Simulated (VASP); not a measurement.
# KRb2CuF6 (Fm-3m) in VASP: single point with r2SCAN

Aim: the single point of KRb2CuF6 with r2SCAN.

All numbers are computed with VASP 6.6.1; they aren't measurements. Logs are shortened: lines on timing, memory, paths and dates and some standing lists are left out, and cuts for length are marked.

**1. The crystal as given**

Symmetry: Fm-3m, No. 225, cubic system. The conventional cell has a = 8.754 Å, b = 8.754 Å, c = 8.754 Å, α = 90.00°, β = 90.00°, γ = 90.00°. Cu (site symmetry m-3m) is surrounded by 6 F at 1.99 Å. K (site symmetry m-3m) is surrounded by 6 F at 2.39 Å. Rb (site symmetry -43m) is surrounded by 12 F at 3.10 Å. F (site symmetry 4mm) has 1 Cu at 1.99 Å as nearest neighbours.

The cell was built by a generator and needn't be a form met in nature.

**2. Single point, r2SCAN**

Input file POSCAR:

```
KRb2CuF6
1.0
    0.0000000000      4.3769958100      4.3769958100
    4.3769958100      0.0000000000      4.3769958100
    4.3769958100      4.3769958100      0.0000000000
Cu K Rb F
1 1 2 6
Direct
    0.0000000000      0.0000000000      0.0000000000
    0.5000000000      0.5000000000      0.5000000000
    0.2500000000      0.2500000000      0.2500000000
    0.7500000000      0.7500000000      0.7500000000
    0.7730000000      0.2270000000      0.2270000000
    0.2270000000      0.7730000000      0.2270000000
    0.2270000000      0.7730000000      0.7730000000
    0.7730000000      0.2270000000      0.7730000000
    0.2270000000      0.2270000000      0.7730000000
    0.7730000000      0.7730000000      0.2270000000
```

Input file INCAR.step1:

```
PREC = Accurate
ENCUT = 520
ISMEAR = -1
SIGMA = 0.0107
LREAL = False
LASPH = True
NELM = 100
NBANDS = 51
GGA = PE
ALGO = Normal
EDIFF = 1E-4
LWAVE = True
LCHARG = False
```

Input file INCAR.step2:

```
PREC = Accurate
ENCUT = 520
EDIFF = 1E-6
ISMEAR = -1
SIGMA = 0.0107
LREAL = False
LASPH = True
NELM = 100
ALGO = Normal
ISIF = 2
LWAVE = False
LCHARG = True
METAGGA = R2SCAN
LMIXTAU = True
LELF = True
LVHAR = True
NBANDS = 51
ISTART = 1
```

Input file KPOINTS:

```
Automatic mesh
0
Gamma
  7 7 7
```

Potentials or basis: VASP PAW PBE potentials, release 64 (Cu, K_sv, Rb_sv, F).

Run with:

```sh
$ cat potpaw_PBE.64/Cu/POTCAR potpaw_PBE.64/K_sv/POTCAR potpaw_PBE.64/Rb_sv/POTCAR potpaw_PBE.64/F/POTCAR > POTCAR
$ cp INCAR.step1 INCAR
$ mpirun -np 1 vasp_std > vasp.out
$ cp INCAR.step2 INCAR
$ mpirun -np 1 vasp_std > vasp.out
```

OUTCAR:

```text
PREC = Accurate
   ENCUT = 520
   EDIFF = 1E-6
   ISMEAR = -1
   LREAL = False
   LASPH = True
   NELM = 100
   ISIF = 2
   METAGGA = R2SCAN
   ISTART = 1

 ion  position               nearest neighbor table
   1  0.000  0.000  0.000-   5 1.99   6 1.99   7 1.99   8 1.99   9 1.99  10 1.99   4 3.79   4 3.79
                             3 3.79   4 3.79   4 3.79   3 3.79   3 3.79   3 3.79
   2  0.500  0.500  0.500-   5 2.39   6 2.39   7 2.39   8 2.39   9 2.39  10 2.39   3 3.79   3 3.79
                             3 3.79   4 3.79   3 3.79   4 3.79   4 3.79   4 3.79
   3  0.250  0.250  0.250-   5 3.10   8 3.10  10 3.10   6 3.10   7 3.10  10 3.10   7 3.10   8 3.10
                             9 3.10   5 3.10   6 3.10   9 3.10   1 3.79   2 3.79   1 3.79   1 3.79
   4  0.750  0.750  0.750-   7 3.10   8 3.10  10 3.10   5 3.10   6 3.10  10 3.10   5 3.10   8 3.10
                             9 3.10   6 3.10   7 3.10   9 3.10   1 3.79   2 3.79   2 3.79   1 3.79
   5  0.773  0.227  0.227-   1 1.99   2 2.39   4 3.10   4 3.10   3 3.10   3 3.10
   6  0.227  0.773  0.227-   1 1.99   2 2.39   4 3.10   4 3.10   3 3.10   3 3.10
   7  0.227  0.773  0.773-   1 1.99   2 2.39   4 3.10   4 3.10   3 3.10   3 3.10
   8  0.773  0.227  0.773-   1 1.99   2 2.39   4 3.10   4 3.10   3 3.10   3 3.10
   9  0.227  0.227  0.773-   1 1.99   2 2.39   4 3.10   4 3.10   3 3.10   3 3.10
  10  0.773  0.773  0.227-   1 1.99   2 2.39   4 3.10   4 3.10   3 3.10   3 3.10

  LATTYP: Found a face centered cubic cell.
 ALAT       =     8.7539916200

  Lattice vectors:

 A1 = (   0.0000000000,   4.3769958100,   4.3769958100)
 A2 = (   4.3769958100,   0.0000000000,   4.3769958100)
 A3 = (   4.3769958100,   4.3769958100,   0.0000000000)

Analysis of symmetry for initial positions (statically):
=====================================================================
 Subroutine PRICEL returns:
 Original cell was already a primitive cell.

 Routine SETGRP: Setting up the symmetry group for a
 face centered cubic supercell.

 Subroutine GETGRP returns: Found 48 space group operations
 (whereof 48 operations were pure point group operations)
 out of a pool of 48 trial point group operations.

The static configuration has the point symmetry O_h .

Analysis of symmetry for dynamics (positions and initial velocities):
=====================================================================
 Subroutine PRICEL returns:
 Original cell was already a primitive cell.

 Routine SETGRP: Setting up the symmetry group for a
 face centered cubic supercell.

 Subroutine GETGRP returns: Found 48 space group operations
 (whereof 48 operations were pure point group operations)
 out of a pool of 48 trial point group operations.

The dynamic configuration has the point symmetry O_h .

 Subroutine INISYM returns: Found 48 space group operations
 (whereof 48 operations are pure point group operations),
 and found     1 'primitive' translations

----------------------------------------------------------------------------------------

                                     Primitive cell

  volume of cell :     167.7098

  direct lattice vectors                    reciprocal lattice vectors
     0.000000000  4.376995810  4.376995810    -0.114233603  0.114233603  0.114233603
     4.376995810  0.000000000  4.376995810     0.114233603 -0.114233603  0.114233603
     4.376995810  4.376995810  0.000000000     0.114233603  0.114233603 -0.114233603

  length of vectors
     6.190006837  6.190006837  6.190006837     0.197858404  0.197858404  0.197858404

  position of ions in fractional coordinates (direct lattice)
     0.000000000  0.000000000  0.000000000
     0.500000000  0.500000000  0.500000000
     0.250000000  0.250000000  0.250000000
     0.750000000  0.750000000  0.750000000
     0.773000000  0.227000000  0.227000000
     0.227000000  0.773000000  0.227000000
     0.227000000  0.773000000  0.773000000
     0.773000000  0.227000000  0.773000000
     0.227000000  0.227000000  0.773000000
     0.773000000  0.773000000  0.227000000

  ion indices of the primitive-cell ions
   primitive index   ion index
                 1           1
                 2           2
                 3           3
                 4           4
                 5           5
                 6           6
                 7           7
                 8           8
                 9           9
                10          10

----------------------------------------------------------------------------------------

 KPOINTS: Automatic mesh

Automatic generation of k-mesh.
 Grid dimensions read from file:
 generate k-points for:    7    7    7

 Generating k-lattice:

  Cartesian coordinates                     Fractional coordinates (reciprocal lattice)
    -0.016319086  0.016319086  0.016319086     0.142857143  0.000000000  0.000000000
     0.016319086 -0.016319086  0.016319086     0.000000000  0.142857143  0.000000000
     0.016319086  0.016319086 -0.016319086     0.000000000  0.000000000  0.142857143

  Length of vectors
     0.028265486  0.028265486  0.028265486

  Shift w.r.t. Gamma in fractional coordinates (k-lattice)
     0.000000000  0.000000000  0.000000000

 Subroutine IBZKPT returns following result:
 ===========================================

 Found     20 irreducible k-points:

 Following reciprocal coordinates:
            Coordinates               Weight
  0.000000  0.000000  0.000000      1.000000
  0.142857  0.000000  0.000000      8.000000
  0.285714  0.000000  0.000000      8.000000
  0.428571  0.000000  0.000000      8.000000
  0.142857  0.142857  0.000000      6.000000
  0.285714  0.142857  0.000000     24.000000
[... 12 lines left out ...]
 -0.428571  0.428571  0.142857     24.000000
 -0.285714  0.428571  0.142857     24.000000
   k-points           NKPTS =     20   k-points in BZ     NKDIM =     20   number of bands    NBANDS=     51
   number of dos      NEDOS =    301   number of ions     NIONS =     10
   total plane-waves  NPLWV = 110592
   dimension x,y,z NGX =    48 NGY =   48 NGZ =   48
   dimension x,y,z NGXF=    96 NGYF=   96 NGZF=   96
   ions per type =               1   1   2   6
   NGX,Y,Z   is equivalent  to a cutoff of  12.89, 12.89, 12.89 a.u.
   NGXF,Y,Z  is equivalent  to a cutoff of  25.78, 25.78, 25.78 a.u.
 SYSTEM =  unknown system
   PREC   = accura    normal or accurate (medium, high low for compatibility)
   ISTART =      1    job   : 0-new  1-cont  2-samecut
   ICHARG =      0    charge: 1-file 2-atom 10-const
   ISPIN  =      1    spin polarized calculation?
   LNONCOLLINEAR =      F non collinear calculations
   LSORBIT =      F    spin-orbit coupling
   LASPH  =      T    aspherical Exc in radial PAW
   ENCUT  =  520.0 eV  38.22 Ry    6.18 a.u.  11.51 11.51 11.51*2*pi/ulx,y,z
   NELM   =    100;   NELMIN=  2; NELMDL=  0     # of ELM steps
   EDIFF  = 0.1E-05   stopping-criterion for ELM
   LREAL  =      F    real-space projection
   EDIFFG = 0.1E-04   stopping-criterion for IOM
   NSW    =      0    number of steps for IOM
   IBRION =     -1    ionic relax: 0-MD 1-quasi-New 2-CG
   NFREE  =      0    steps in history (QN), initial steepest desc. (CG)
   ISIF   =      2    stress and relaxation
   ISYM   =      2    0-nonsym 1-usesym 2-fastsym
   POTIM  = 0.5000    time-step for ionic-motion
   TEBEG  =    0.0;   TEEND  =   0.0 temperature during run
   PSTRESS=    0.0 pullay stress
   NELECT =      80.0000    total number of electrons
   NUPDOWN=      -1.0000    fix difference up-down
   EMIN   =  10.00;   EMAX   =-10.00  energy-range for DOS
   EFERMI =   0.00;   METHOD = LEGACY
   ISMEAR =    -1;   SIGMA  =   0.01  broadening in eV -4-tet -1-fermi 0-gaus
   EFERMI_NEDOS =   21; number of points for ismear=-14 and -15
   IALGO  =     38    algorithm
   IMIX   =      4    mixing-type and parameters
     AMIX     =   0.40;   BMIX     =  1.00
     AMIX_MAG =   1.60;   BMIX_MAG =  1.00
  volume/ion in A,a.u.               =      16.77       113.18
  Fermi-wavevector in a.u.,A,eV,Ry     =   1.279142  2.417228 22.261904  1.636204
  Thomas-Fermi vector in A             =   2.411644
   LORBIT       =      0    0 simple, 1 ext, 2 COOP (PROOUT), +10 PAW based schemes
   METAGGA = R2SCAN    functional components
   LHFCALC =     F    Hartree Fock is set to
   AEXX    =    0.0000 exact exchange contribution
   IVDW    =     0    specifies the selected vdW correction
   LEPSILON=     F    determine dielectric tensor
   LRPA    =     F    only Hartree local field effects (RPA)
 non-spin polarized calculation
  energy-cutoff  :      520.00
  volume of cell :      167.71
 maximum number of plane-waves:      4573
 NGX is ok and might be reduce to    48
   NGX = 23   NGY = 23   NGZ = 23

 number of electron      79.9999974 magnetization

 Free energy of the ion-electron system (eV)
  ---------------------------------------------------
  ext. energy  EPLUGINS =         0.00000000
  ---------------------------------------------------
  free energy    TOTEN  =       -87.44825975 eV

  energy without entropy =      -87.44375464  energy(sigma->0) =      -87.44600719

 E-fermi :  -1.5647     XC(G=0):  -9.4882

 val. band max:       -1.5688713696   @ k =  -0.4286   0.4286   0.1429
 cond. band min:      -1.5552396454   @ k =   0.2857   0.2857   0.0000
 fundamental gap:      0.0136317242
 Fermi energy:        -1.5647311901

 k-point     1 :       0.0000    0.0000    0.0000
  band No.  band energies     occupation
      1     -29.0218      2.00000
      2     -26.2853      2.00000
      3     -26.2304      2.00000
      4     -23.8804      2.00000
      5     -23.6881      2.00000
      6     -23.6881      2.00000
[... 43 lines left out ...]
     50       8.7930      0.00000
     51       9.7300      0.00000

 k-point     2 :       0.1429    0.0000    0.0000
  band No.  band energies     occupation
      1     -29.0214      2.00000
      2     -26.2817      2.00000
      3     -26.2319      2.00000
      4     -23.9027      2.00000
      5     -23.6829      2.00000
      6     -23.6829      2.00000
[... 43 lines left out ...]
     50       8.8264      0.00000
     51       9.7394      0.00000

 k-point     3 :       0.2857    0.0000    0.0000
  band No.  band energies     occupation
      1     -29.0204      2.00000
      2     -26.2718      2.00000
      3     -26.2370      2.00000
      4     -23.9445      2.00000
      5     -23.6700      2.00000
      6     -23.6700      2.00000
[... 43 lines left out ...]
     50       8.8080      0.00000
     51       9.6569      0.00000
[... 811 lines left out ...]
 k-point    19 :      -0.4286    0.4286    0.1429
  band No.  band energies     occupation
      1     -29.0190      2.00000
      2     -26.2573      2.00000
      3     -26.2434      2.00000
      4     -23.9601      2.00000
      5     -23.6901      2.00000
      6     -23.6750      2.00000
[... 43 lines left out ...]
     50       9.5731      0.00000
     51       9.7609      0.00000

 k-point    20 :      -0.2857    0.4286    0.1429
  band No.  band energies     occupation
      1     -29.0189      2.00000
      2     -26.2514      2.00000
      3     -26.2490      2.00000
      4     -23.9667      2.00000
      5     -23.6838      2.00000
      6     -23.6812      2.00000
[... 43 lines left out ...]
     50       9.3484      0.00000
     51       9.5152      0.00000

------------------------ aborting loop because EDIFF is reached ----------------------------------------

  FORCE on cell =-STRESS in cart. coord.  units (eV):
  Direction    XX          YY          ZZ          XY          YZ          ZX
  --------------------------------------------------------------------------------------
  -------------------------------------------------------------------------------------
  Total       -2.0787853     -2.0787853     -2.0787853      0.0000000      0.0000000      0.0000000
  in kB      -19.8592034    -19.8592034    -19.8592034      0.0000000      0.0000000      0.0000000
  external PRESSURE =     -19.8592034 kB  Pullay stress =       0.0000000 kB

 VOLUME and BASIS-vectors are now :
 -----------------------------------------------------------------------------
  energy-cutoff  :      520.00
  volume of cell :      167.71
      direct lattice vectors                 reciprocal lattice vectors
     0.000000000  4.376995810  4.376995810    -0.114233603  0.114233603  0.114233603
     4.376995810  0.000000000  4.376995810     0.114233603 -0.114233603  0.114233603
     4.376995810  4.376995810  0.000000000     0.114233603  0.114233603 -0.114233603

 POSITION                                       TOTAL-FORCE (eV/Angst)
 -----------------------------------------------------------------------------------
      0.00000      0.00000      0.00000         0.000000      0.000000      0.000000
      4.37700      4.37700      4.37700         0.000000      0.000000      0.000000
      2.18850      2.18850      2.18850         0.000000     -0.000000     -0.000000
      6.56549      6.56549      6.56549         0.000000      0.000000      0.000000
      1.98716      4.37700      4.37700        -1.215633      0.000000      0.000000
      4.37700      1.98716      4.37700         0.000000     -1.215633      0.000000
      6.76684      4.37700      4.37700         1.215633      0.000000      0.000000
      4.37700      6.76684      4.37700         0.000000      1.215633      0.000000
      4.37700      4.37700      1.98716         0.000000      0.000000     -1.215633
      4.37700      4.37700      6.76684         0.000000      0.000000      1.215633
 -----------------------------------------------------------------------------------
    total drift:                               -0.000000      0.000000      0.000000

  FREE ENERGIE OF THE ION-ELECTRON SYSTEM (eV)
  ---------------------------------------------------
  free  energy   TOTEN  =       -87.4482597490 eV

  energy  without entropy=      -87.4437546363  energy(sigma->0) =      -87.44600719
```

Wall time 12 min (1 thread of Intel Xeon Platinum 8259CL at 2.50GHz (Skylake/Cascade Lake), shared host); peak memory 0.47 GiB.

What came out:

```yaml
Free_energy: -87.4483 eV
Pressure: -2.0 GPa
Largest_force: 1.216 eV/Å
Band_gap_on_the_k_mesh: none (metal or under the smearing width)
```

Forces in eV/Å, atoms in the order of the input:
```
Cu   0.000  0.000  0.000
K    0.000  0.000  0.000
Rb   0.000  0.000  0.000
Rb   0.000  0.000  0.000
F   -1.216  0.000  0.000
F    0.000 -1.216  0.000
F    1.216  0.000  0.000
F    0.000  1.216  0.000
F    0.000  0.000 -1.216
F    0.000  0.000  1.216
```

Caveat: the PAW data sets were made with another functional, which shifts forces and pressure a little; the run has no spin polarisation; semilocal functionals often make such compounds metallic where correlation or magnetic order opens a gap, which also shifts bond lengths. With open d or f shells a metallic result of r2SCAN can be an artefact of self-interaction; +U or a hybrid may open a gap.
